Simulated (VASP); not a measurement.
# ScZn (Pm-3m) in VASP: electric field gradients with r2SCAN

Aim: the electric field gradients of ScZn with r2SCAN.

All numbers are computed with VASP 6.6.1; they aren't measurements. Logs are shortened: lines on timing, memory, paths and dates and some standing lists are left out, and cuts for length are marked.

## Step 1: The cell of the first run

The structure is cubic, space group Pm-3m (No. 221). The conventional cell has a = 3.331 Å, b = 3.331 Å, c = 3.331 Å, α = 90.00°, β = 90.00°, γ = 90.00°. Within 3.8 Å of Sc (site symmetry m-3m) lie 8 Zn at 2.88 Å and 6 Sc at 3.33 Å. Within 3.8 Å of Zn (site symmetry m-3m) lie 8 Sc at 2.88 Å and 6 Zn at 3.33 Å.

## Step 2: Electric field gradients, r2SCAN

Contents of POSCAR:

```
ScZn
1.0
    3.3311091538      0.0000000000      0.0000000000
    0.0000000000      3.3311091538      0.0000000000
    0.0000000000      0.0000000000      3.3311091538
Sc Zn
1 1
Direct
    0.0000000000      0.0000000000      0.0000000000
    0.5000000000      0.5000000000      0.5000000000
```

Contents of INCAR.step1:

```
ALGO = Normal ; EDIFF = 1E-4
ENCUT = 520 ; GGA = PE
ISMEAR = -1 ; LASPH = T
LCHARG = F ; LREAL = F
LWAVE = T ; NBANDS = 18
NELM = 100 ; PREC = Accurate
SIGMA = 0.05
```

Contents of INCAR.step2:

```
ALGO = Normal ; EDIFF = 1E-8
ENCUT = 520 ; ISIF = 2
ISMEAR = -1 ; ISTART = 1
LASPH = T ; LCHARG = F
LEFG = T ; LMIXTAU = T
LREAL = F ; LWAVE = F
METAGGA = R2SCAN ; NBANDS = 18
NELM = 100 ; PREC = Accurate
SIGMA = 0.05
```

Contents of KPOINTS:

```
k-points
0
Gamma
  12 12 12
```

Potentials or basis: VASP PAW PBE potentials, release 64 (Sc_sv, Zn).

Started as:

```
> cat potpaw_PBE.64/Sc_sv/POTCAR potpaw_PBE.64/Zn/POTCAR > POTCAR
> cp INCAR.step1 INCAR
> mpirun -np 1 vasp_std > vasp.out
> cp INCAR.step2 INCAR
> mpirun -np 1 vasp_std > vasp.out
```

OUTCAR:

```text
EDIFF = 1E-8
   ENCUT = 520
   ISIF = 2
   ISMEAR = -1
   ISTART = 1
   LASPH = T
   LREAL = F
   METAGGA = R2SCAN
   NELM = 100
   PREC = Accurate

 ion  position               nearest neighbor table
   1  0.000  0.000  0.000-   2 2.88   2 2.88   2 2.88   2 2.88   2 2.88   2 2.88   2 2.88   2 2.88

   2  0.500  0.500  0.500-   1 2.88   1 2.88   1 2.88   1 2.88   1 2.88   1 2.88   1 2.88   1 2.88

  LATTYP: Found a simple cubic cell.
 ALAT       =     3.3311091538

  Lattice vectors:

 A1 = (   3.3311091538,   0.0000000000,   0.0000000000)
 A2 = (   0.0000000000,   3.3311091538,   0.0000000000)
 A3 = (   0.0000000000,   0.0000000000,   3.3311091538)

Analysis of symmetry for initial positions (statically):
=====================================================================
 Subroutine PRICEL returns:
 Original cell was already a primitive cell.

 Routine SETGRP: Setting up the symmetry group for a
 simple cubic supercell.

 Subroutine GETGRP returns: Found 48 space group operations
 (whereof 48 operations were pure point group operations)
 out of a pool of 48 trial point group operations.

The static configuration has the point symmetry O_h .

Analysis of symmetry for dynamics (positions and initial velocities):
=====================================================================
 Subroutine PRICEL returns:
 Original cell was already a primitive cell.

 Routine SETGRP: Setting up the symmetry group for a
 simple cubic supercell.

 Subroutine GETGRP returns: Found 48 space group operations
 (whereof 48 operations were pure point group operations)
 out of a pool of 48 trial point group operations.

The dynamic configuration has the point symmetry O_h .

 Subroutine INISYM returns: Found 48 space group operations
 (whereof 48 operations are pure point group operations),
 and found     1 'primitive' translations

----------------------------------------------------------------------------------------

                                     Primitive cell

  volume of cell :      36.9629

  direct lattice vectors                    reciprocal lattice vectors
     3.331109154  0.000000000  0.000000000     0.300200310  0.000000000  0.000000000
     0.000000000  3.331109154  0.000000000     0.000000000  0.300200310  0.000000000
     0.000000000  0.000000000  3.331109154     0.000000000  0.000000000  0.300200310

  length of vectors
     3.331109154  3.331109154  3.331109154     0.300200310  0.300200310  0.300200310

  position of ions in fractional coordinates (direct lattice)
     0.000000000  0.000000000  0.000000000
     0.500000000  0.500000000  0.500000000

  ion indices of the primitive-cell ions
   primitive index   ion index
                 1           1
                 2           2

----------------------------------------------------------------------------------------

 KPOINTS: k-points

Automatic generation of k-mesh.
 Grid dimensions read from file:
 generate k-points for:   12   12   12

 Generating k-lattice:

  Cartesian coordinates                     Fractional coordinates (reciprocal lattice)
     0.025016692  0.000000000  0.000000000     0.083333333  0.000000000  0.000000000
     0.000000000  0.025016692  0.000000000     0.000000000  0.083333333  0.000000000
     0.000000000  0.000000000  0.025016692     0.000000000  0.000000000  0.083333333

  Length of vectors
     0.025016692  0.025016692  0.025016692

  Shift w.r.t. Gamma in fractional coordinates (k-lattice)
     0.000000000  0.000000000  0.000000000

 Subroutine IBZKPT returns following result:
 ===========================================

 Found     84 irreducible k-points:

 Following reciprocal coordinates:
            Coordinates               Weight
  0.000000  0.000000  0.000000      1.000000
  0.083333  0.000000  0.000000      6.000000
  0.166667  0.000000  0.000000      6.000000
  0.250000  0.000000  0.000000      6.000000
  0.333333  0.000000  0.000000      6.000000
  0.416667  0.000000  0.000000      6.000000
[... 16 lines left out ...]
  0.333333  0.333333  0.000000     12.000000
  0.416667  0.333333  0.000000     24.000000
 [... further k-points ...]
   k-points           NKPTS =     84   k-points in BZ     NKDIM =     84   number of bands    NBANDS=     18
   number of dos      NEDOS =    301   number of ions     NIONS =      2
   total plane-waves  NPLWV =  21952
   dimension x,y,z NGX =    28 NGY =   28 NGZ =   28
   dimension x,y,z NGXF=    56 NGYF=   56 NGZF=   56
   ions per type =               1   1
   NGX,Y,Z   is equivalent  to a cutoff of  13.97, 13.97, 13.97 a.u.
   NGXF,Y,Z  is equivalent  to a cutoff of  27.95, 27.95, 27.95 a.u.
 SYSTEM =  unknown system
   PREC   = accura    normal or accurate (medium, high low for compatibility)
   ISTART =      1    job   : 0-new  1-cont  2-samecut
   ICHARG =      0    charge: 1-file 2-atom 10-const
   ISPIN  =      1    spin polarized calculation?
   LNONCOLLINEAR =      F non collinear calculations
   LSORBIT =      F    spin-orbit coupling
   LASPH  =      T    aspherical Exc in radial PAW
   ENCUT  =  520.0 eV  38.22 Ry    6.18 a.u.   6.19  6.19  6.19*2*pi/ulx,y,z
   NELM   =    100;   NELMIN=  2; NELMDL=  0     # of ELM steps
   EDIFF  = 0.1E-07   stopping-criterion for ELM
   LREAL  =      F    real-space projection
   EDIFFG = 0.1E-06   stopping-criterion for IOM
   NSW    =      0    number of steps for IOM
   IBRION =     -1    ionic relax: 0-MD 1-quasi-New 2-CG
   NFREE  =      0    steps in history (QN), initial steepest desc. (CG)
   ISIF   =      2    stress and relaxation
   ISYM   =      2    0-nonsym 1-usesym 2-fastsym
   POTIM  = 0.5000    time-step for ionic-motion
   TEBEG  =    0.0;   TEEND  =   0.0 temperature during run
   PSTRESS=    0.0 pullay stress
   NELECT =      23.0000    total number of electrons
   NUPDOWN=      -1.0000    fix difference up-down
   EMIN   =  10.00;   EMAX   =-10.00  energy-range for DOS
   EFERMI =   0.00;   METHOD = LEGACY
   ISMEAR =    -1;   SIGMA  =   0.05  broadening in eV -4-tet -1-fermi 0-gaus
   EFERMI_NEDOS =   21; number of points for ismear=-14 and -15
   IALGO  =     38    algorithm
   IMIX   =      4    mixing-type and parameters
     AMIX     =   0.40;   BMIX     =  1.00
     AMIX_MAG =   1.60;   BMIX_MAG =  1.00
  volume/ion in A,a.u.               =      18.48       124.72
  Fermi-wavevector in a.u.,A,eV,Ry     =   1.397640  2.641156 26.577578  1.953397
  Thomas-Fermi vector in A             =   2.520876
   LORBIT       =      0    0 simple, 1 ext, 2 COOP (PROOUT), +10 PAW based schemes
   METAGGA = R2SCAN    functional components
   LHFCALC =     F    Hartree Fock is set to
   AEXX    =    0.0000 exact exchange contribution
   IVDW    =     0    specifies the selected vdW correction
   LEPSILON=     F    determine dielectric tensor
   LRPA    =     F    only Hartree local field effects (RPA)
 non-spin polarized calculation
  energy-cutoff  :      520.00
  volume of cell :       36.96
 maximum number of plane-waves:      1021
 NGX is ok and might be reduce to    28
   NGX = 13   NGY = 13   NGZ = 13

 number of electron      22.9999996 magnetization

 Free energy of the ion-electron system (eV)
  ---------------------------------------------------
  ext. energy  EPLUGINS =         0.00000000
  ---------------------------------------------------
  free energy    TOTEN  =       -21.11000199 eV

  energy without entropy =      -21.09707240  energy(sigma->0) =      -21.10353720

 E-fermi :   3.7708     XC(G=0): -11.7847

 val. band max:        3.7663176980   @ k =   0.1667   0.1667   0.0833
 cond. band min:       3.7756982977   @ k =   0.5000   0.2500   0.1667
 fundamental gap:      0.0093805998
 Fermi energy:         3.7708329642

 k-point     1 :       0.0000    0.0000    0.0000
  band No.  band energies     occupation
      1     -48.0524      2.00000
      2     -25.6230      2.00000
      3     -25.6230      2.00000
      4     -25.6230      2.00000
      5      -4.3939      2.00000
      6      -3.7426      2.00000
[... 10 lines left out ...]
     17       9.4776      0.00000
     18       9.4776      0.00000

 k-point     2 :       0.0833    0.0000    0.0000
  band No.  band energies     occupation
      1     -48.0513      2.00000
      2     -25.6361      2.00000
      3     -25.6218      2.00000
      4     -25.6218      2.00000
      5      -4.2843      2.00000
      6      -3.7362      2.00000
[... 10 lines left out ...]
     17       9.8018      0.00000
     18       9.8018      0.00000

 k-point     3 :       0.1667    0.0000    0.0000
  band No.  band energies     occupation
      1     -48.0482      2.00000
      2     -25.6720      2.00000
      3     -25.6188      2.00000
      4     -25.6188      2.00000
      5      -3.9773      2.00000
      6      -3.7187      2.00000
[... 10 lines left out ...]
     17      10.5684      0.00000
     18      10.5684      0.00000

 k-point     4 :       0.2500    0.0000    0.0000
  band No.  band energies     occupation
      1     -48.0440      2.00000
      2     -25.7206      2.00000
      3     -25.6146      2.00000
      4     -25.6146      2.00000
      5      -3.7148      2.00000
      6      -3.6946      2.00000
[... 375 lines left out ...]
      4     -25.5973      2.00000
      5      -3.6441      2.00000
      6      -3.6283      2.00000
[... 10 lines left out ...]
     17      10.6629      0.00000
     18      12.1301      0.00000

 k-point    23 :       0.3333    0.3333    0.0000
  band No.  band energies     occupation
      1     -48.0278      2.00000
      2     -25.7514      2.00000
      3     -25.7460      2.00000
      4     -25.5973      2.00000
      5      -3.6615      2.00000
      6      -3.6418      2.00000
[... 10 lines left out ...]
     17       9.5504      0.00000
     18      12.4747      0.00000

 k-point    24 :       0.4167    0.3333    0.0000
  band No.  band energies     occupation
      1     -48.0248      2.00000
      2     -25.7820      2.00000
      3     -25.7437      2.00000
      4     -25.5941      2.00000
      5      -3.6828      2.00000
      6      -3.6526      2.00000
[... 10 lines left out ...]
     17       9.7547      0.00000
     18      11.5573      0.00000

 [... further k-points ...]

------------------------ aborting loop because EDIFF is reached ----------------------------------------

  FORCE on cell =-STRESS in cart. coord.  units (eV):
  Direction    XX          YY          ZZ          XY          YZ          ZX
  --------------------------------------------------------------------------------------
  -------------------------------------------------------------------------------------
  Total        0.0816113      0.0816113      0.0816113      0.0000000      0.0000000     -0.0000000
  in kB        3.5374822      3.5374822      3.5374822      0.0000000      0.0000000     -0.0000000
  external PRESSURE =       3.5374822 kB  Pullay stress =       0.0000000 kB

 VOLUME and BASIS-vectors are now :
 -----------------------------------------------------------------------------
  energy-cutoff  :      520.00
  volume of cell :       36.96
      direct lattice vectors                 reciprocal lattice vectors
     3.331109154  0.000000000  0.000000000     0.300200310  0.000000000  0.000000000
     0.000000000  3.331109154  0.000000000     0.000000000  0.300200310  0.000000000
     0.000000000  0.000000000  3.331109154     0.000000000  0.000000000  0.300200310

 POSITION                                       TOTAL-FORCE (eV/Angst)
 -----------------------------------------------------------------------------------
      0.00000      0.00000      0.00000         0.000000      0.000000      0.000000
      1.66555      1.66555      1.66555         0.000000      0.000000      0.000000
 -----------------------------------------------------------------------------------
    total drift:                                0.000000      0.000000      0.000000

  FREE ENERGIE OF THE ION-ELECTRON SYSTEM (eV)
  ---------------------------------------------------
  free  energy   TOTEN  =       -21.1100019873 eV

  energy  without entropy=      -21.0970724038  energy(sigma->0) =      -21.10353720

 Electric field gradients (V/A^2)
---------------------------------------------------------------------
 ion       V_xx      V_yy      V_zz      V_xy      V_xz      V_yz
---------------------------------------------------------------------
   1       0.000     0.000     0.000    -0.000    -0.000     0.000
   2      -0.000    -0.000     0.000     0.000    -0.000     0.000
---------------------------------------------------------------------

 Electric field gradients after diagonalization (V/A^2)
 (convention: |V_zz| > |V_xx| > |V_yy|)
----------------------------------------------------------------------
 ion       V_xx      V_yy      V_zz     asymmetry (V_yy - V_xx)/ V_zz
----------------------------------------------------------------------
   1       0.000     0.000     0.000      -0.034
   2      -0.000    -0.000     0.000       0.088
----------------------------------------------------------------------

           NMR quadrupolar parameters

 Cq : quadrupolar parameter    Cq=e*Q*V_zz/h
 eta: asymmetry parameters     (V_yy - V_xx)/ V_zz
 Q  : nuclear electric quadrupole moment in mb (millibarn)
----------------------------------------------------------------------
 ion       Cq(MHz)       eta       Q (mb)
----------------------------------------------------------------------
   1       0.000      -0.034       1.000
   2       0.000       0.088       1.000
----------------------------------------------------------------------
```

Wall time 5 min (1 thread of Intel Xeon 8259CL, shared host); peak memory 0.21 GiB.

Results:

- Free energy: -21.1100 eV
- Pressure: 0.4 GPa
- Band gap on the k mesh: zero (an odd number of electrons rules out a gap without spin polarisation)
- Largest electric field gradient by atom: zero within the noise of the run

Caveat: the PAW data sets were made with another functional, which shifts forces and pressure a little.
